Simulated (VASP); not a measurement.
Calculation: PBE GGA, VASP's PBE PAW potentials (set 64) (plane waves; VASP).

Input for VASP

### POSCAR
```
PdIn
1
    3.3063622438     0.0000000000    -0.0330636224
    0.0000000000     3.3063622438     0.0000000000
   -0.0330636224     0.0000000000     3.3063622438
In Pd
1 1
Direct
  0.5000000000   0.5000000000   0.5000000000
  0.0000000000   0.0000000000   0.0000000000
```

KPOINTS:
```
Automatic mesh
0
Gamma
10 10 10
0 0 0
```

INCAR:
```
SYSTEM = PdIn
PREC = Accurate; ENCUT = 480; LREAL = .FALSE.
LASPH = .TRUE.
EDIFF = 1E-7; NELM = 100; ALGO = Normal
LMAXMIX = 4
ISMEAR = 1; SIGMA = 0.1
GGA = PE
ISIF = 2
LWAVE = .FALSE.; LCHARG = .FALSE.
```

POTCAR, in this order: In_d Pd (PBE.64 set). Program: vasp_std.

Problem. What will the output report for the number of irreducible k-points (NKPTS), number of bands (NBANDS), largest plane-wave count, number of space-group operations, FFT grid (NGX, NGY, NGZ)?

Solution. 
The number of irreducible k-points (NKPTS) comes out as 186. The number of bands (NBANDS) is 15 and the largest plane-wave count is 884. The number of space-group operations comes out as 8 and the FFT grid (NGX, NGY, NGZ) comes out as 24 × 24 × 24.

The compound is PdIn in the CsCl type structure. This cell was strained or had an atom moved on purpose. The electron count is odd and the run is not spin-polarised, which forces a metal.
